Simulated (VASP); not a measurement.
Level of theory: LDA (Ceperley-Alder, Perdew-Zunger), VASP's LDA PAW potentials (set 64) (plane waves; VASP 6.6.1).

A VASP calculation is set up with these files.

**POSCAR**
```
HgS
1
    0.0000000000     2.9436319523     2.9436319523
    2.9436319523     0.0000000000     2.9436319523
    2.9436319523     2.9436319523     0.0000000000
Hg S
1 1
Direct
  0.0000000000   0.0000000000   0.0000000000
  0.2500000000   0.2500000000   0.2500000000
```

**KPOINTS**
```
Automatic mesh
0
Gamma
11 11 11
0 0 0
```

**INCAR**
```
# general
SYSTEM  = HgS
PREC    = Accurate
ENCUT   = 520   # plane-wave cut-off (eV)
LREAL   = .FALSE.
LASPH   = .TRUE.

# electronic loop
EDIFF   = 1E-7
NELM    = 100   # most electronic steps
ALGO    = Normal
LMAXMIX = 6   # l cut-off of mixed one-centre charges

# smearing
ISMEAR  = 1   # Methfessel-Paxton
SIGMA   = 0.1

# ions
ISIF    = 2   # forces and stress, cell fixed

# output
LWAVE   = .FALSE.
LCHARG  = .FALSE.
```

POTCAR, in this order: Hg S (LDA.64 set). Program: vasp_std.

The resulting files:

File OSZICAR:
```
       N       E                     dE             d eps       ncg     rms          rms(c)
DAV:   1     0.116331094070E+03    0.11633E+03   -0.89824E+03  1464   0.126E+03
DAV:   2    -0.107639309912E+01   -0.11741E+03   -0.11094E+03  1601   0.288E+02
DAV:   3    -0.635235125857E+01   -0.52760E+01   -0.52478E+01  1751   0.632E+01
DAV:   4    -0.639446323629E+01   -0.42112E-01   -0.42102E-01  1616   0.586E+00
DAV:   5    -0.639507768943E+01   -0.61445E-03   -0.61444E-03  1771   0.707E-01    0.105E+01
DAV:   6    -0.598985281634E+01    0.40522E+00   -0.86517E-01  2194   0.148E+01    0.789E+00
DAV:   7    -0.597493603058E+01    0.14917E-01   -0.15474E-01  1496   0.338E+00    0.344E+00
DAV:   8    -0.596994768674E+01    0.49883E-02   -0.20237E-02  1596   0.207E+00    0.251E-01
DAV:   9    -0.596952144678E+01    0.42624E-03   -0.25665E-03  1661   0.870E-01    0.694E-02
DAV:  10    -0.596950759505E+01    0.13852E-04   -0.18790E-04  1591   0.158E-01    0.632E-02
DAV:  11    -0.596950828706E+01   -0.69201E-06   -0.95298E-06  1761   0.254E-02    0.663E-02
DAV:  12    -0.596950800108E+01    0.28599E-06   -0.39820E-06  1531   0.124E-02    0.841E-02
DAV:  13    -0.596950939778E+01   -0.13967E-05   -0.33555E-05  1566   0.703E-02    0.913E-02
DAV:  14    -0.596950950679E+01   -0.10901E-06   -0.14066E-06  1701   0.118E-02    0.781E-02
DAV:  15    -0.596950745465E+01    0.20521E-05   -0.13098E-06  1476   0.966E-03    0.526E-02
DAV:  16    -0.596950594915E+01    0.15055E-05   -0.20785E-06  1491   0.104E-02    0.183E-02
DAV:  17    -0.596950573519E+01    0.21396E-06   -0.65980E-07  1611   0.642E-03    0.710E-04
DAV:  18    -0.596950574042E+01   -0.52237E-08   -0.20902E-08   733   0.136E-03
   1 F= -.59695057E+01 E0= -.59695518E+01  d E =0.138046E-03
```

**OUTCAR**
```
------------------------ aborting loop because EDIFF is reached ----------------------------------------
  FORCE on cell =-STRESS in cart. coord.  units (eV):
  Direction    XX          YY          ZZ          XY          YZ          ZX
  --------------------------------------------------------------------------------------
  Total       -0.5969793     -0.5969793     -0.5969793     -0.0000000     -0.0000000      0.0000000
  in kB      -18.7494861    -18.7494861    -18.7494861     -0.0000000     -0.0000000      0.0000000
  external PRESSURE =     -18.7494861 kB  Pullay stress =       0.0000000 kB
  volume of cell :       51.01
      direct lattice vectors                 reciprocal lattice vectors
     0.000000000  2.943631952  2.943631952    -0.169858192  0.169858192  0.169858192
     2.943631952  0.000000000  2.943631952     0.169858192 -0.169858192  0.169858192
     2.943631952  2.943631952  0.000000000     0.169858192  0.169858192 -0.169858192
  FREE ENERGIE OF THE ION-ELECTRON SYSTEM (eV)
  ---------------------------------------------------
  free  energy   TOTEN  =        -5.9695057404 eV

  energy  without entropy=       -5.9696437866  energy(sigma->0) =       -5.96955176
```
(Selected blocks of OUTCAR.)

The compound is HgS in the zinc blende structure, metacinnabar; cinnabar is the stable form. This cell is one point of a volume scan, at 1.03 of the reference volume.
